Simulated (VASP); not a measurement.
# AsP (NiAs type) (P6_3/mmc) in VASP: further runs, part 2 of 2

VASP 6.6.1. The steps go on from the part before.

## (3) Relaxation of cell and atoms, PBEsol

This run uses another cell than the first one, of 12.72 Å³/atom.

INCAR

```
PREC = Accurate
ENCUT = 600
EDIFF = 1E-6
ISMEAR = -1
SIGMA = 0.05
LREAL = F
LASPH = T
NELM = 60
ALGO = Normal
ISIF = 3
LWAVE = F
LCHARG = F
GGA = PS
IBRION = 2
NSW = 100
EDIFFG = -0.005
```

KPOINTS

```
Automatic mesh
0
Gamma
  12 12 7
```

POSCAR

```
AsP
1.0
    3.3960163224      0.0000000000      0.0000000000
   -1.6980081612      2.9410364069      0.0000000000
    0.0000000000      0.0000000000      5.0940244836
As P
2 2
Direct
    0.0000000000      0.0000000000      0.0000000000
    0.0000000000      0.0000000000      0.5000000000
    0.3333333333      0.6666666667      0.2500000000
    0.6666666667      0.3333333333      0.7500000000
```

Potentials or basis: VASP PAW PBE potentials, release 64 (As, P).

On the command line:

```sh
$ cat potpaw_PBE.64/As/POTCAR potpaw_PBE.64/P/POTCAR > POTCAR
$ mpirun -np 1 vasp_std > vasp.out
```

OUTCAR:

```text
PREC = Accurate
   ENCUT = 600
   EDIFF = 1E-6
   ISMEAR = -1
   LREAL = F
   LASPH = T
   NELM = 60
   ISIF = 3
   GGA = PS
   IBRION = 2
   NSW = 100
   EDIFFG = -0.005

 ion  position               nearest neighbor table
   1  0.000  0.000  0.000-   3 2.34   4 2.34   4 2.34   3 2.34   4 2.34   3 2.34   2 2.55   2 2.55

   2  0.000  0.000  0.500-   3 2.34   4 2.34   4 2.34   3 2.34   4 2.34   3 2.34   1 2.55   1 2.55

   3  0.333  0.667  0.250-   1 2.34   2 2.34   1 2.34   2 2.34   1 2.34   2 2.34
   4  0.667  0.333  0.750-   1 2.34   2 2.34   1 2.34   2 2.34   1 2.34   2 2.34

  LATTYP: Found a hexagonal cell.
 ALAT       =     3.3960163224
 C/A-ratio  =     1.5000000000

  Lattice vectors:

 A1 = (   3.3960163224,   0.0000000000,   0.0000000000)
[... 187 lines left out ...]

 val. band max:       11.9776500378   @ k =   0.0833  -0.0000   0.2857
 cond. band min:      12.0497633812   @ k =   0.4167   0.0000   0.4286
 fundamental gap:      0.0721133433
 Fermi energy:        12.0167144056
[... 932 lines left out ...]
  FREE ENERGIE OF THE ION-ELECTRON SYSTEM (eV)
  ---------------------------------------------------
  free  energy   TOTEN  =       -20.4750643327 eV

  energy  without entropy=      -20.4640635293  energy(sigma->0) =      -20.46956393

[... ionic steps 4 to 8 ...]

--------------------------------------- Ionic step        9  -------------------------------------------

 number of electron      20.0000001 magnetization

------------------------ aborting loop because EDIFF is reached ----------------------------------------
[... 71 lines left out ...]
--------------------------------------- Ionic step       11  -------------------------------------------

 number of electron      20.0000000 magnetization

 Free energy of the ion-electron system (eV)
  ---------------------------------------------------
  ext. energy  EPLUGINS =         0.00000000
  ---------------------------------------------------
  free energy    TOTEN  =       -20.77928595 eV

  energy without entropy =      -20.76481457  energy(sigma->0) =      -20.77205026

 E-fermi :   7.3471     XC(G=0): -10.8386

 val. band max:        7.3084713500   @ k =   0.2500   0.0000   0.0000
 cond. band min:       7.3482797137   @ k =   0.0833  -0.0000   0.4286
 fundamental gap:      0.0398083637
 Fermi energy:         7.3470707028
[... 439 lines left out ...]
  FREE ENERGIE OF THE ION-ELECTRON SYSTEM (eV)
  ---------------------------------------------------
  free  energy   TOTEN  =       -20.7792859461 eV

  energy  without entropy=      -20.7648145662  energy(sigma->0) =      -20.77205026

 reached required accuracy - stopping structural energy minimisation
```

OSZICAR:

```text
N       E                     dE             d eps       ncg     rms          rms(c)
DAV:   1     0.781401746932E+02    0.78140E+02   -0.10295E+04  2128   0.145E+03
DAV:   2    -0.127171542394E+02   -0.90857E+02   -0.88458E+02  2784   0.207E+02
[... 85 lines left out ...]
  10 F= -.20779267E+02 E0= -.20772057E+02  d E =-.374118E-02
       N       E                     dE             d eps       ncg     rms          rms(c)
DAV:   1    -0.207792896564E+02   -0.22230E-04   -0.60439E-04  2290   0.138E-01    0.126E-02
DAV:   2    -0.207792875734E+02    0.20830E-05   -0.17886E-05  2746   0.275E-02    0.706E-03
DAV:   3    -0.207792858777E+02    0.16957E-05   -0.37148E-06  2212   0.106E-02    0.136E-03
DAV:   4    -0.207792859461E+02   -0.68402E-07   -0.18302E-07  1148   0.298E-03
  11 F= -.20779286E+02 E0= -.20772050E+02  d E =-.193188E-04
```

Run time: 3 min. Hardware: 1 thread of Intel Xeon 6975P-C (Granite Rapids), shared host; peak memory 0.23 GiB.

Results:

| Property | Result |
| --- | --- |
| Free energy | -20.7793 eV |
| Relaxed volume | 17.52 Å³/atom |
| Relaxed cell | a = 3.523 Å, b = 3.523 Å, c = 6.522 Å, α = 90.00°, β = 90.00°, γ = 120.00° |
| Space group after relaxing (to 0.1 Å) | P6_3/mmc (No. 194) |
| Energy gained by relaxing | 1015.8 meV/atom |
| Ionic steps | 11 |
| Pressure after relaxing | 0.0 GPa |
| Band gap on the k mesh | zero (bands 10 and 11 overlap by 1.80 eV) |

The path:
| step | energy change (eV) | largest force (eV/Å) | pressure (GPa) | volume (Å³) |
| --- | --- | --- | --- | --- |
| 1 | 0.0000 | 0.0000 | 67.26 | 50.88 |
| 2 | -2.0415 | 0.0000 | -15.50 | 100.81 |
| 3 | -3.7591 | 0.0000 | -1.82 | 74.21 |
| 4 | -3.7604 | 0.0000 | -1.21 | 73.69 |
| 5 | -3.9259 | 0.0000 | -1.27 | 72.82 |
| 6 | -4.0584 | 0.0000 | -1.25 | 71.20 |
| 7 | -4.0595 | 0.0000 | -1.24 | 71.04 |
| 8 | -4.0606 | 0.0000 | 1.09 | 69.30 |
| 9 | -4.0633 | 0.0000 | 0.00 | 70.09 |
| 10 | -4.0633 | 0.0000 | -0.02 | 70.11 |
| 11 | -4.0633 | 0.0000 | -0.02 | 70.09 |

Final structure:
```
As P
1.0
     3.52282    0.00000    0.00000
    -1.76141    3.05085    0.00000
     0.00000    0.00000    6.52164
As P
2 2
Direct
  0.00000 0.00000 0.00000
  0.00000 0.00000 0.50000
  0.33333 0.66667 0.25000
  0.66667 0.33333 0.75000
```

Caveat: the volume moved by over 15 % at a fixed basis, so the end points are rough; the PAW data sets were made with another functional, which shifts forces and pressure a little.
